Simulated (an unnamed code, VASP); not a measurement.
# Cross-check of WS2 (2H-WS2 bilayer, AA) between VASP and the unnamed code, part 2 of 2

One calculation is typed for both programs; each brings its own data sets. How far apart do they land? Of the first pair: The structure shown is the start of the unnamed-code relaxation below; VASP solves that cell, so the two are compared at the walk's first step.

VASP 6.6.1 and the unnamed code.

So far: Starting point; the unnamed code: relaxation, PBE with D3(BJ); VASP: single point, PBE with D3(BJ), start cell, pair 1.

### 4. Comparison

Known differences besides the potentials themselves: the unnamed code cuts the interaction across the vacuum, VASP repeats the sheet with a dipole correction (LDIPOL); the data sets hold 52 valence electrons in the unnamed code (on its default PAW (the set named soft_2) files) and 36 in VASP; the cutoff is 420 eV in the unnamed code and 520 eV in VASP. Total energies have different zeros and are not compared.

Forces (eV/Å; atoms numbered as in POSCAR):

| atom | unnamed code x, y, z | VASP x, y, z |
| --- | --- | --- |
| S1 | 0.000, 0.000, 2.675 | 0.000, 0.000, 2.763 |
| S2 | 0.000, 0.000, -3.076 | 0.000, 0.000, -3.164 |
| S3 | 0.000, 0.000, 3.076 | 0.000, 0.000, 3.164 |
| S4 | 0.000, 0.000, -2.675 | 0.000, 0.000, -2.763 |
| W5 | 0.000, 0.000, -0.060 | 0.000, 0.000, -0.061 |
| W6 | 0.000, 0.000, 0.060 | 0.000, 0.000, 0.061 |

The forces differ by 42 meV/Å r.m.s., which is 3.0 % of the r.m.s. force of 1.400 eV/Å (both taken over all components). Where the cell holds vacuum, a pressure given here is an average over it and none of the material.

### 5. The unnamed code: relaxation, PBE with D3(BJ)

This run makes the geometry at which the two programs are then compared.

The structure compared here is the end of the unnamed-code relaxation.

This is the run of step 2 again, met here at its other cell.

### 6. VASP: single point, PBE with D3(BJ), relaxed cell, pair 2

The same cell, functional, mesh and smearing now go to VASP, with its own data sets.

INCAR

```
SYSTEM = WS2
PREC = Accurate
ENCUT = 520
EDIFF = 1E-06
NELM = 120
ISMEAR = -1
SIGMA = 0.05
LREAL = .FALSE.
ALGO = Normal
GGA = PE
IVDW = 12
NBANDS = 24
LASPH = .TRUE.
LORBIT = 11
LWAVE = .FALSE.
LCHARG = .FALSE.
ISIF = 2
LDIPOL = .TRUE.
IDIPOL = 3
DIPOL = 0.5 0.5 0.297
LVHAR = .TRUE.
GGA_COMPAT = .FALSE.
EFERMI = MIDGAP
NELMDL = -8
KPAR = 2
```

POSCAR

```
WS2
1.0
    3.1570282534      0.0000000000      0.0000000000
   -1.5785141267      2.7340666679      0.0000000000
    0.0000000000      0.0000000000     43.7024809307
S W
4 2
Direct
    0.3333333333      0.6666666667      0.1845242437
    0.3333333333      0.6666666667      0.2566428158
    0.3333333333      0.6666666667      0.3371733684
    0.3333333333      0.6666666667      0.4092919405
    0.0000000000      0.0000000000      0.2206013027
    0.0000000000      0.0000000000      0.3732148815
```

KPOINTS

```
Automatic mesh
0
Gamma
12 12 1
0 0 0
```

The projector-augmented-wave data sets are S and W (PBE family, release 64).

Run with:

```sh
$ mpirun -np 2 vasp_std
```

Numbers of over 12 decimals in the logs are rounded to 6 here.

The program printed:

```text
[... set-up lines as in an earlier step ...]
 entering main loop
       N       E                     dE             d eps       ncg     rms          rms(c)
DAV:   1     0.291866261125E+03    0.29187E+03   -0.12518E+04   928   0.112E+03
DAV:   2    -0.896316484471E+01   -0.30083E+03   -0.28929E+03  1424   0.220E+02
DAV:   3    -0.491962681455E+02   -0.40233E+02   -0.40014E+02  1184   0.939E+01
DAV:   4    -0.502367754800E+02   -0.10405E+01   -0.10362E+01  1280   0.185E+01
[...]
DAV:  28    -0.473916692317E+02   -0.18421E-05   -0.85000E-08   552   0.136E-03    0.897E-04
DAV:  29    -0.473916708716E+02   -0.16400E-05   -0.45316E-08   568   0.935E-04    0.109E-03
DAV:  30    -0.473916714296E+02   -0.55801E-06   -0.16141E-08   528   0.532E-04
   1 F= -.49491849E+02 E0= -.49491849E+02  d E =-.601449E-08
```

OUTCAR, selected parts (step 6):

```text
 Edisp (eV)   -2.10018

  Total      -0.48514    -0.48514    -0.41895     0.00000     0.00000    -0.00000
  in kB      -2.06055    -2.06055    -1.77944     0.00000     0.00000    -0.00000
  external pressure =       -1.97 kB  Pullay stress =        0.00 kB

 POSITION                                       TOTAL-FORCE (eV/Angst)
 -----------------------------------------------------------------------------------
     -0.00000      1.82271      8.06417        -0.000000      0.000000      0.055899
     -0.00000      1.82271     11.21593         0.000000      0.000000     -0.060032
     -0.00000      1.82271     14.73531         0.000000      0.000000      0.060032
     -0.00000      1.82271     17.88707        -0.000000      0.000000     -0.055899
      0.00000      0.00000      9.64082         0.000000     -0.000000      0.004350
      0.00000      0.00000     16.31042         0.000000     -0.000000     -0.004350
 -----------------------------------------------------------------------------------
    total drift:                                0.000000     -0.000000     -0.000056

  FREE ENERGIE OF THE ION-ELECTRON SYSTEM (eV)
  ---------------------------------------------------
  free  energy   TOTEN  =       -49.4918486994 eV

  energy  without entropy=      -49.4918486934  energy(sigma->0) =      -49.49184870

[... 1 part as in an earlier step ...]

[... 2 further parts left out ...]
[key lines of the parts left out:]
E-fermi :  -1.4716
```

### 7. Comparison

What differs besides the data sets and the points named for the pairs above, as far as they apply: the data sets hold 52 valence electrons in the unnamed code (on its default PAW (the set named soft_2) files) and 36 in VASP. Total energies have different zeros and are not compared.

The two programs side by side:

| quantity | unnamed code | VASP | difference |
| --- | --- | --- | --- |
| gap on the k mesh (eV) | 1.653 | 1.668 | -0.016 |

Forces (eV/Å; atoms numbered as in POSCAR):

| atom | unnamed code x, y, z | VASP x, y, z |
| --- | --- | --- |
| S1 | 0.000, 0.000, -0.002 | 0.000, 0.000, 0.056 |
| S2 | 0.000, 0.000, -0.002 | 0.000, 0.000, -0.060 |
| S3 | 0.000, 0.000, 0.002 | 0.000, 0.000, 0.060 |
| S4 | 0.000, 0.000, 0.002 | 0.000, 0.000, -0.056 |
| W5 | 0.000, 0.000, 0.005 | 0.000, 0.000, 0.004 |
| W6 | 0.000, 0.000, -0.005 | 0.000, 0.000, -0.004 |

The forces differ by 27 meV/Å r.m.s., where the r.m.s. force is 0.002 eV/Å in the unnamed code and 0.027 eV/Å in VASP: the atoms lie near their places of rest in the unnamed code, so a percentage would say little (all taken over all components). A gap on the mesh is an upper bound, since the band edges may lie between its points; neither run holds spin-orbit coupling, which can move the band edges of a compound of W. Where the cell holds vacuum, a pressure given here is an average over it and none of the material.

### 8. Other set-ups

Further runs change the set-up of one program: the unnamed code's method, potentials or start, or VASP's data sets, cutoff or form of LDA. The table gives the unnamed code less VASP for each quantity, since a change that brings one quantity closer may part another.

| run | r.m.s. force difference (meV/Å) | gap on the k mesh (eV) |
| --- | --- | --- |
| as above | 27 | -0.016 |
| VASP with the data sets S and W_sv and a cutoff of 400 eV | 2.1 | -0.0093 |

### 9. Summary of results

```yaml
r_m_s_force_difference_single_point_pbe_with_d3_bj_start_cell_pair_1: 3.0 % of the r.m.s. force
r_m_s_force_difference_single_point_pbe_with_d3_bj_relaxed_cell_pair_2: 27 meV/Å
```

What this shows: The r.m.s. force difference is 27 meV/Å (single point, PBE with D3(BJ), relaxed cell, pair 2), beyond the 12 meV/Å picked in this series as the mark of a large difference. The data sets hold unlike numbers of valence electrons (52 in the unnamed code and 36 in VASP), so part of the differences may come from the potentials. Single point, PBE with D3(BJ), relaxed cell, pair 2, VASP with the data sets S and W_sv and a cutoff of 400 eV: r.m.s. force difference goes from 27 to 2.1 meV/Å; the difference in gap on the k mesh goes from -0.016 to -0.0093 eV. Such differences can come from data sets, numerical settings and the points named under the comparisons, not from the functional's error against experiment.

[Lines on the potential files, build, host, timing and source positions are cut from VASP's logs without a mark.]

[Logs are printed without paths, hosts, clocks, repeated set-up lines and the standing remarks that a program may print on its own settings, such as how far it seeks lower states.]

[Hosts, paths, dates, database ids (printed as entryN), source tags and the programs' standing remarks are cut or masked in the printed files.]

[VASP runs that did not converge can be left out without a line of their own.]
